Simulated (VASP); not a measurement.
# SrZn2 (P1) in VASP: notebook

The runs below take SrZn2 through single point, with PBE.

All numbers are computed with VASP 6.6.1; they aren't measurements. Logs are shortened: lines on timing, memory, paths and dates and some standing lists are left out, and cuts for length are marked.

**1. The cell of the first run**

The typed cell holds 6 atoms: a = 6.046 Å, b = 4.620 Å, c = 6.036 Å, α = 68.31°, β = 100.06°, γ = 114.30°.

**2. Single point, PBE**

The input, INCAR:

```
SYSTEM = SrZn2
PREC     = Accurate       ! precision mode
ENCUT    = 400            ! plane-wave cutoff, eV
EDIFF    = 1E-6           ! SCF threshold, eV
ISMEAR   = -1             ! smearing method
SIGMA    = 0.05           ! smearing width, eV
LREAL    = .FALSE.        ! projectors in reciprocal space
LASPH    = .TRUE.         ! aspherical terms in the spheres
NELM     = 120            ! most SCF steps
ALGO     = Normal         ! electronic algorithm
ISIF     = 2              ! what is computed and relaxed
LWAVE    = .FALSE.        ! write WAVECAR
LCHARG   = .FALSE.        ! write CHGCAR
GGA      = PE             ! functional
NBANDS   = 43             ! bands
GGA_COMPAT= .FALSE.
```

The input, KPOINTS:

```
Automatic mesh
0
G
  3 4 3
  0 0 0
```

The input, POSCAR:

```
SrZn2
1.0
   -2.3974030000      3.8843130000      3.9639540000
    4.6191740000     -0.0777610000     -0.0298200000
    2.2705670000      3.8751750000     -4.0323590000
Sr Zn
2 4
Direct
    0.3165977250      0.0750034887      0.1978224693
    0.6857131672      0.9693591131      0.7934993296
    0.2681176744      0.3021057282      0.6161585155
    0.8907521790      0.3183214305      0.2304661658
    0.7555105000      0.6844058606      0.3777423800
    0.1048635838      0.6556389243      0.7931221575
```

Potentials or basis: VASP PAW PBE potentials, release 64 (Sr_sv, Zn).

The run is started by

```bash
> cat potpaw_PBE.64/Sr_sv/POTCAR potpaw_PBE.64/Zn/POTCAR > POTCAR
> mpirun -np 1 vasp_std > vasp.out
```

OUTCAR:

```text
SYSTEM = SrZn2
   PREC = Accurate
   ENCUT = 400
   EDIFF = 1E-6
   ISMEAR = -1
   LREAL = .FALSE.
   LASPH = .TRUE.
   NELM = 120
   ISIF = 2
   GGA = PE

 ion  position               nearest neighbor table
   1  0.317  0.075  0.198-   3 3.17   4 3.17   4 3.26   3 3.27   5 3.28   4 3.34   5 3.35   6 3.42
                             6 3.42   3 3.46   6 3.57   5 3.60   2 3.85   2 3.86   2 3.87   2 4.10
   2  0.686  0.969  0.793-   6 3.14   6 3.20   5 3.24   5 3.29   3 3.30   4 3.38   4 3.39   5 3.39
                             6 3.40   3 3.40   3 3.48   4 3.69   1 3.85   1 3.86   1 3.87   1 4.10
   3  0.268  0.302  0.616-   6 2.57   6 2.79   4 2.96   5 3.03   1 3.17   1 3.27   2 3.30   2 3.40
                             1 3.46   2 3.48
   4  0.891  0.318  0.230-   5 2.53   5 2.61   6 2.75   3 2.96   1 3.17   1 3.26   1 3.34   2 3.38
                             2 3.39   2 3.69
   5  0.756  0.684  0.378-   4 2.53   4 2.61   6 2.98   3 3.03   2 3.24   1 3.28   2 3.29   1 3.35
                             2 3.39   1 3.60
   6  0.105  0.656  0.793-   3 2.57   4 2.75   3 2.79   5 2.98   2 3.14   2 3.20   2 3.40   1 3.42
                             1 3.42   1 3.57

  LATTYP: Found a triclinic cell.
 ALAT       =     4.6199247232
 B/A-ratio  =     1.8863304616
 C/A-ratio  =     2.0041682127
 COS(alpha) =     0.0084165618
 COS(beta)  =     0.5096581186
 COS(gamma) =     0.7747675739

  Lattice vectors:

 A1 = (  -4.6191740000,   0.0777610000,   0.0298200000)
 A2 = (  -6.8409450000,  -3.7287910000,  -3.9043140000)
 A3 = (  -4.6679700000,   0.0091380000,   7.9963130000)

Analysis of symmetry for initial positions (statically):
=====================================================================
 Subroutine PRICEL returns:
 Original cell was already a primitive cell.

 Routine SETGRP: Setting up the symmetry group for a
 triclinic supercell.

 Subroutine GETGRP returns: Found  1 space group operations
 (whereof  1 operations were pure point group operations)
 out of a pool of  2 trial point group operations.

The static configuration has the point symmetry C_1 .

Analysis of symmetry for dynamics (positions and initial velocities):
=====================================================================
 Subroutine PRICEL returns:
 Original cell was already a primitive cell.

 Routine SETGRP: Setting up the symmetry group for a
 triclinic supercell.

 Subroutine GETGRP returns: Found  1 space group operations
[... 105 lines left out ...]
   EDIFF  = 0.1E-05   stopping-criterion for ELM
   LREAL  =      F    real-space projection
   EDIFFG = 0.1E-04   stopping-criterion for IOM
   NSW    =      0    number of steps for IOM
   IBRION =     -1    ionic relax: 0-MD 1-quasi-New 2-CG
   NFREE  =      0    steps in history (QN), initial steepest desc. (CG)
   ISIF   =      2    stress and relaxation
   ISYM   =      2    0-nonsym 1-usesym 2-fastsym
   POTIM  = 0.5000    time-step for ionic-motion
   TEBEG  =    0.0;   TEEND  =   0.0 temperature during run
   PSTRESS=    0.0 pullay stress
   NELECT =      68.0000    total number of electrons
   NUPDOWN=      -1.0000    fix difference up-down
   EMIN   =  10.00;   EMAX   =-10.00  energy-range for DOS
   EFERMI =   0.00;   METHOD = LEGACY
   ISMEAR =    -1;   SIGMA  =   0.05  broadening in eV -4-tet -1-fermi 0-gaus
   EFERMI_NEDOS =   21; number of points for ismear=-14 and -15
   IALGO  =     38    algorithm
   IMIX   =      4    mixing-type and parameters
     AMIX     =   0.40;   BMIX     =  1.00
     AMIX_MAG =   1.60;   BMIX_MAG =  1.00
  volume/ion in A,a.u.               =      23.79       160.51
  Fermi-wavevector in a.u.,A,eV,Ry     =   1.278664  2.416325 22.245276  1.634982
  Thomas-Fermi vector in A             =   2.411194
   LORBIT       =      0    0 simple, 1 ext, 2 COOP (PROOUT), +10 PAW based schemes
   GGA     = PE    functional components
   LHFCALC =     F    Hartree Fock is set to
   AEXX    =    0.0000 exact exchange contribution
   IVDW    =     0    specifies the selected vdW correction
   LEPSILON=     F    determine dielectric tensor
   LRPA    =     F    only Hartree local field effects (RPA)
 non-spin polarized calculation
  energy-cutoff  :      400.00
  volume of cell :      142.71
 maximum number of plane-waves:      2606
   NGX = 19   NGY = 15   NGZ = 19

 number of electron      68.0000050 magnetization

 Free energy of the ion-electron system (eV)
  ---------------------------------------------------
  ext. energy  EPLUGINS =         0.00000000
  ---------------------------------------------------
  free energy    TOTEN  =        -9.02770234 eV

  energy without entropy =       -8.99026814  energy(sigma->0) =       -9.00898524

 E-fermi :   2.4042     XC(G=0):  -9.7188

 val. band max:        2.3927800584   @ k =   0.0000   0.2500   0.0000
 cond. band min:       2.4156151862   @ k =   0.0000   0.0000   0.0000
 fundamental gap:      0.0228351278
 Fermi energy:         2.4042490405

 k-point     1 :       0.0000    0.0000    0.0000
  band No.  band energies     occupation
      1     -33.1419      2.00000
      2     -33.1082      2.00000
      3     -15.3222      2.00000
      4     -15.2812      2.00000
      5     -15.1809      2.00000
      6     -15.1454      2.00000
[... 863 lines left out ...]
     42       6.2836      0.00000
     43       6.7131      0.00000

------------------------ aborting loop because EDIFF is reached ----------------------------------------

  FORCE on cell =-STRESS in cart. coord.  units (eV):
  Direction    XX          YY          ZZ          XY          YZ          ZX
  --------------------------------------------------------------------------------------
  -------------------------------------------------------------------------------------
  Total        1.7465505      0.5512746      0.5429703      0.1314644      0.2368975      0.5989771
  in kB       19.6077442      6.1889143      6.0956852      1.4758922      2.6595423      6.7244493
  external PRESSURE =      10.6307812 kB  Pullay stress =       0.0000000 kB

 VOLUME and BASIS-vectors are now :
 -----------------------------------------------------------------------------
  energy-cutoff  :      400.00
  volume of cell :      142.71
      direct lattice vectors                 reciprocal lattice vectors
    -2.397403000  3.884313000  3.963954000     0.003006856  0.130040262  0.126664327
     4.619174000 -0.077761000 -0.029820000     0.217386786  0.004672073  0.126897522
     2.270567000  3.875175000 -4.032359000     0.001348234  0.127799706 -0.124416630

 POSITION                                       TOTAL-FORCE (eV/Angst)
 -----------------------------------------------------------------------------------
      0.03661      1.99053      0.45505        -0.244760     -0.100011     -0.317190
      4.63540      5.66310     -0.51044        -0.462129      0.171719      0.274990
      2.15172      3.40568     -1.43078         0.494204     -0.197164      0.022456
     -0.14182      4.32830      2.59209         0.275086      0.163866      0.297888
      2.20782      4.34524      1.45121        -0.013403      0.106223     -0.317588
      4.57795      3.42983     -2.80203        -0.048998     -0.144634      0.039445
 -----------------------------------------------------------------------------------
    total drift:                               -0.004589      0.003941     -0.000713

  FREE ENERGIE OF THE ION-ELECTRON SYSTEM (eV)
  ---------------------------------------------------
  free  energy   TOTEN  =        -9.0277023429 eV

  energy  without entropy=       -8.9902681416  energy(sigma->0) =       -9.00898524
```

OSZICAR:

```text
N       E                     dE             d eps       ncg     rms          rms(c)
DAV:   1     0.510213667115E+03    0.51021E+03   -0.27532E+04  1634   0.163E+03
DAV:   2     0.456762629703E+02   -0.46454E+03   -0.45003E+03  1634   0.393E+02
DAV:   3    -0.515876692278E+01   -0.50835E+02   -0.50272E+02  1834   0.134E+02
DAV:   4    -0.954357908496E+01   -0.43848E+01   -0.43671E+01  2708   0.228E+01
DAV:   5    -0.963117211432E+01   -0.87593E-01   -0.87540E-01  2142   0.348E+00    0.284E+01
DAV:   6    -0.905578321429E+01    0.57539E+00   -0.38921E+00  2140   0.217E+01    0.147E+01
DAV:   7    -0.904247237001E+01    0.13311E-01   -0.60314E-01  1926   0.785E+00    0.336E+00
DAV:   8    -0.902776739496E+01    0.14705E-01   -0.93724E-02  2209   0.346E+00    0.557E-01
DAV:   9    -0.902766254877E+01    0.10485E-03   -0.14688E-02  1926   0.270E+00    0.212E-01
DAV:  10    -0.902764949701E+01    0.13052E-04   -0.39898E-03  2457   0.140E+00    0.639E-02
DAV:  11    -0.902766175900E+01   -0.12262E-04   -0.72506E-04  2316   0.465E-01    0.261E-02
DAV:  12    -0.902769881746E+01   -0.37058E-04   -0.27552E-04  1843   0.228E-01    0.150E-02
DAV:  13    -0.902770187208E+01   -0.30546E-05   -0.22132E-05  1804   0.583E-02    0.609E-03
DAV:  14    -0.902770234285E+01   -0.47077E-06   -0.20676E-06  1152   0.270E-02
   1 F= -.90277023E+01 E0= -.90089852E+01  d E =-.374342E-01
```

stdout:

```text
POSCAR found type information on POSCAR SrZn
 POSCAR found :  2 types and       6 ions
 scaLAPACK will be used
 LDA part: xc-table for (Slater+PW92), standard interpolation
 POSCAR, INCAR and KPOINTS ok, starting setup
 FFT: planning ... GRIDC
 FFT: planning ... GRID_SOFT
 FFT: planning ... GRID
 WAVECAR not read
 entering main loop
```

It took 85 s on 1 thread of Intel Xeon 8259CL, shared host; peak memory 0.24 GiB.

What came out:

```yaml
Free_energy: -9.0277 eV
Pressure: 1.1 GPa
Largest_force: 0.565 eV/Å
Band_gap_on_the_k_mesh: zero (bands 34 and 35 overlap by 0.73 eV)
```

Forces in eV/Å, atoms in the order of the input:
```
Sr  -0.245 -0.100 -0.317
Sr  -0.462  0.172  0.275
Zn   0.494 -0.197  0.022
Zn   0.275  0.164  0.298
Zn  -0.013  0.106 -0.318
Zn  -0.049 -0.145  0.039
```

Stress tensor (GPa, compression positive):
```
1.96 0.15 0.67
0.15 0.62 0.27
0.67 0.27 0.61
```

Levels at points of the mesh, in eV from the Fermi level:
```tsv
k point	band 30	band 31	band 32	band 33	band 34	band 35	band 36	band 37	band 38	band 39
(0.00, 0.00, 0.00)	-4.12	-2.21	-0.93	-0.77	-0.09	0.01	0.75	1.29	1.72	2.67
(0.00, 0.50, 0.00)	-4.79	-4.12	-2.28	-0.75	-0.72	0.12	0.29	0.94	2.12	3.35
```

Caveat: the k points lie up to 0.40 Å⁻¹ apart, too coarse for converged energies and pressures of a metal.

**3. Single point, PBE**

The input, INCAR:

```
SYSTEM = SrZn2
ALGO = Normal
EDIFF = 1E-6
ENCUT = 400
GGA = PE
GGA_COMPAT = .False.
ISIF = 2
ISMEAR = -1
LASPH = .True.
LCHARG = .False.
LREAL = .False.
LWAVE = .False.
NBANDS = 43
NELM = 120
PREC = Accurate
SIGMA = 0.05
```

The input, KPOINTS:

```
k-points
0
Gamma
  3 4 3
  0 0 0
```

The input, POSCAR:

```
SrZn2
1.0
   -2.3974030000      3.8843130000      3.9639540000
    4.6191740000     -0.0777610000     -0.0298200000
    2.2705670000      3.8751750000     -4.0323590000
Sr Zn
2 4
Direct
    0.3168280125      0.0747387167      0.1966126922
    0.6859542343      0.9684950268      0.7954201273
    0.2673375764      0.3000986241      0.6165561931
    0.8894164098      0.3196269714      0.2297095718
    0.7571387451      0.6871095373      0.3762602861
    0.1038949997      0.6544321422      0.7937018586
```

Potentials or basis: VASP PAW PBE potentials, release 64 (Sr_sv, Zn).

The run is started by

```bash
> cat potpaw_PBE.64/Sr_sv/POTCAR potpaw_PBE.64/Zn/POTCAR > POTCAR
> mpirun -np 1 vasp_std > vasp.out
```

OUTCAR:

```text
SYSTEM = SrZn2
   EDIFF = 1E-6
   ENCUT = 400
   GGA = PE
   ISIF = 2
   ISMEAR = -1
   LASPH = .True.
   LREAL = .False.
   NELM = 120
   PREC = Accurate

 ion  position               nearest neighbor table
   1  0.317  0.075  0.197-   4 3.16   3 3.17   3 3.26   5 3.27   4 3.28   4 3.34   5 3.37   6 3.42
                             6 3.42   3 3.46   6 3.58   5 3.60   2 3.84   2 3.85   2 3.88   2 4.09
   2  0.686  0.968  0.795-   6 3.13   6 3.21   5 3.26   5 3.28   3 3.31   4 3.37   6 3.40   4 3.40
                             3 3.40   5 3.40   3 3.49   4 3.67   1 3.84   1 3.85   1 3.88   1 4.09
   3  0.267  0.300  0.617-   6 2.57   6 2.79   4 2.97   1 3.17   1 3.26   2 3.31   2 3.40   1 3.46
[... 1084 lines left out ...]
  Total        1.7563078      0.5477373      0.5829366      0.1356703      0.2357680      0.5927083
  in kB       19.7172851      6.1492031      6.5443692      1.5231100      2.6468628      6.6540721
  external PRESSURE =      10.8036192 kB  Pullay stress =       0.0000000 kB

 VOLUME and BASIS-vectors are now :
 -----------------------------------------------------------------------------
  energy-cutoff  :      400.00
  volume of cell :      142.71
      direct lattice vectors                 reciprocal lattice vectors
    -2.397403000  3.884313000  3.963954000     0.003006856  0.130040262  0.126664327
     4.619174000 -0.077761000 -0.029820000     0.217386786  0.004672073  0.126897522
     2.270567000  3.875175000 -4.032359000     0.001348234  0.127799706 -0.124416630

 POSITION                                       TOTAL-FORCE (eV/Angst)
 -----------------------------------------------------------------------------------
      0.03209      1.98676      0.46085        -0.222826     -0.077345     -0.350532
      4.63519      5.67154     -0.51721        -0.462189      0.113146      0.305130
      2.14522      3.40435     -1.43541         0.504845     -0.206305      0.036889
     -0.13431      4.32008      2.58980         0.257318      0.190121      0.310171
      2.21304      4.34561      1.46356        -0.025981      0.121148     -0.362543
      4.57601      3.42841     -2.80817        -0.051165     -0.140765      0.060886
 -----------------------------------------------------------------------------------
    total drift:                               -0.003612      0.002788     -0.000258

  FREE ENERGIE OF THE ION-ELECTRON SYSTEM (eV)
  ---------------------------------------------------
  free  energy   TOTEN  =        -9.0189664729 eV

  energy  without entropy=       -8.9817900576  energy(sigma->0) =       -9.00037827
```

stdout:

```text
POSCAR found type information on POSCAR SrZn
 POSCAR found :  2 types and       6 ions
 scaLAPACK will be used
 LDA part: xc-table for (Slater+PW92), standard interpolation
 POSCAR, INCAR and KPOINTS ok, starting setup
 FFT: planning ... GRIDC
 FFT: planning ... GRID_SOFT
 FFT: planning ... GRID
 WAVECAR not read
 entering main loop
```

Wall time 86 s (1 thread of Intel Xeon 8259CL, shared host); peak memory 0.24 GiB.

Results:

```yaml
Free_energy: -9.0190 eV
Pressure: 1.1 GPa
Largest_force: 0.565 eV/Å
Band_gap_on_the_k_mesh: zero (bands 34 and 35 overlap by 0.72 eV)
```

Forces on the atoms (eV/Å):
```
Sr  -0.223 -0.077 -0.351
Sr  -0.462  0.113  0.305
Zn   0.505 -0.206  0.037
Zn   0.257  0.190  0.310
Zn  -0.026  0.121 -0.363
Zn  -0.051 -0.141  0.061
```

Levels at points of the mesh, in eV from the Fermi level:
```csv
k point,band 31,band 32,band 33,band 34,band 35,band 36,band 37,band 38
"(0.00, 0.00, 0.00)",-2.20,-0.93,-0.76,-0.10,0.01,0.76,1.27,1.73
"(0.00, 0.50, 0.00)",-4.12,-2.29,-0.75,-0.71,0.12,0.29,0.94,2.10
```

Caveat: the k points lie up to 0.40 Å⁻¹ apart, too coarse for converged energies and pressures of a metal.

(Part 1 of 2 ends here.)

The gap in the log of VASP goes by the Fermi energy; the results here count the filled bands.